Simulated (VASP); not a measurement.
VASP runs on Y (hcp with slightly displaced atoms, space group P-1) share one base input (PBE GGA, plane waves, VASP's PBE PAW potentials (set 64)) and change the settings named in each case.

KPOINTS:
```
Automatic
0
Gamma
  6 6 3
0 0 0
```

POSCAR:
```
Y
1
    3.6425700000     0.0000000000     0.0000000000
   -1.8212850000     3.1545580000     0.0000000000
    0.0000000000     0.0000000000     5.8791600000
Y
2
Direct
  0.3333530000   0.6660920000   0.2520700000
  0.6666470000   0.3339080000   0.7479300000
```

### INCAR
```
ISPIN=2
SYSTEM=Y
ALGO=Normal   ! blocked Davidson
EDIFF=1E-6   ! SCF stop (eV)
LREAL=.FALSE.
GGA=PE
LORBIT=11   ! lm-projected
NELM=100   ! most electronic steps
ISIF=2
ISMEAR=0   ! Gaussian
LMAXMIX=4   ! l cut-off of mixed one-centre charges
LASPH=.TRUE.   ! aspherical one-centre terms
LWAVE=.FALSE.
LCHARG=.FALSE.
ENCUT=300   ! plane-wave cut-off (eV)
PREC=Accurate
SIGMA=0.1   ! width (eV)
```

POTCAR, in this order: Y_sv (PBE.64 set). Program: vasp_std. The INCAR's line for the spin-polarised start is left out here.

```csv
change,E(σ→0) (eV/atom),pressure (GPa),−TS (eV)
base run,-6.4229,-1.53,-0.0204
GGA = PS,-6.7946,-3.46,-0.0122
"GGA_COMPAT = .FALSE., ISPIN removed, LNONCOLLINEAR = .TRUE., LSORBIT = .TRUE., another spin-polarised start, program vasp_ncl",[?],[?],[?]
KPOINTS 7×7×4 Γ-centred mesh,[?],[?],[?]
```

Q: Fill in the missing entries.

A: 
- GGA_COMPAT = .FALSE., ISPIN removed, LNONCOLLINEAR = .TRUE., LSORBIT = .TRUE., another spin-polarised start, program vasp_ncl, E(σ→0) (eV/atom): -6.4780
- GGA_COMPAT = .FALSE., ISPIN removed, LNONCOLLINEAR = .TRUE., LSORBIT = .TRUE., another spin-polarised start, program vasp_ncl, pressure (GPa): -1.66
- GGA_COMPAT = .FALSE., ISPIN removed, LNONCOLLINEAR = .TRUE., LSORBIT = .TRUE., another spin-polarised start, program vasp_ncl, −TS (eV): -0.0122
- KPOINTS 7×7×4 Γ-centred mesh, E(σ→0) (eV/atom): -6.4244
- KPOINTS 7×7×4 Γ-centred mesh, pressure (GPa): -1.28
- KPOINTS 7×7×4 Γ-centred mesh, −TS (eV): -0.0197

Energies of different potentials or functionals have different zeros.  All runs start spin-polarised. The base run kept a moment of 0.40 μB per cell, while the PBEsol run and the one on the 7×7×4 mesh ended with almost none. Yttrium is not a ferromagnet, so the base run's moment is spurious, and differences from that run mix the changed setting with the loss of this moment. The 6×6×3 mesh is also too coarse for small pressure differences, such as that with spin-orbit coupling.

The structure comes from a computed database's Y entry; how it stands against other phases isn't given here. The cell was not relaxed at this level, its atoms were moved at random.
